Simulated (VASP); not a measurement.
Data:

```yaml
crystal:
  lattice:
    - [4.02888, 0.00000, 0.00000]
    - [0.00000, 4.02888, 0.00000]
    - [0.00000, 0.00000, 4.02888]
  atoms:
    - { symbol: K, position: [0.00000, 0.00000, 0.00000] }
    - { symbol: Ta, position: [0.50000, 0.50000, 0.50000] }
    - { symbol: O, position: [0.50000, 0.00000, 0.50000] }
    - { symbol: O, position: [0.00000, 0.50000, 0.50000] }
    - { symbol: O, position: [0.50000, 0.50000, 0.00000] }
```

Method: PBE GGA, VASP's PBE PAW potentials (set 64) (plane waves; VASP 6.6.1). Run with 600 eV cut-off, 8×8×8 Γ-centred mesh, Gaussian smearing of 0.050 eV, potentials K_sv Ta_pv O.

Unless said otherwise, spin-orbit coupling is left out, though it shifts the bands of the heavy elements here.

Each row applies one change to this cell, which was relaxed at other settings and keeps the small stress of the first row; at a fixed cut-off the stress holds a Pulay part, so it need not integrate to ΔE exactly. Stress is in GPa, positive when the cell is compressed; gaps are those on the k-mesh, and 0.00 means metallic.

```
change                      ΔE (meV/atom)    σxx    σyy    σzz  largest shear component, with its sign (GPa)  largest force (eV/Å)  gap (eV)
--------------------------  -------------  -----  -----  -----  --------------------------------------------  --------------------  --------
none                                  0.0  -0.22  -0.22  -0.22                                          0.00                 0.000      2.11
shear strain γ_xy = +0.5 %            0.1  -0.22  -0.22  -0.22                                         -0.49                 0.000      2.10
shear strain γ_xy = -0.5 %            0.1  -0.22  -0.22  -0.22                                          0.49                 0.000      2.10
shear strain γ_xy = +1.0 %            0.4  -0.22  -0.22  -0.22                                         -0.98                 0.000      2.09
shear strain γ_xy = -1.0 %            0.4  -0.22  -0.22  -0.22                                          0.98                 0.000      2.09
shear strain γ_xy = +1.5 %            0.9  -0.21  -0.21  -0.21                                         -1.48                 0.000      2.08
shear strain γ_xy = -1.5 %            0.9  -0.21  -0.21  -0.22                                          1.48                 0.000      2.08
shear strain γ_xy = +2.0 %            1.6  -0.20  -0.20  -0.21                                         -1.97                 0.000      2.07
shear strain γ_xy = -2.0 %            1.6  -0.20  -0.20  -0.21                                          1.97                 0.000      2.07
shear strain γ_xy = +2.5 %            2.5  -0.19  -0.19  -0.20                                         -2.46                 0.000      2.06
shear strain γ_xy = -2.5 %            2.5  -0.19  -0.19  -0.20                                          2.46                 0.000      2.06
shear strain γ_xy = +3.0 %            3.6  -0.19  -0.19  -0.20                                         -2.96                 0.000      2.05
shear strain γ_xy = -3.0 %            3.6  -0.18  -0.18  -0.19                                          2.96                 0.000      2.05
```

Failed runs are left out, and for metals the shear rows, which the mesh's noise covers.

The compound is KTaO3 in the cubic perovskite structure.
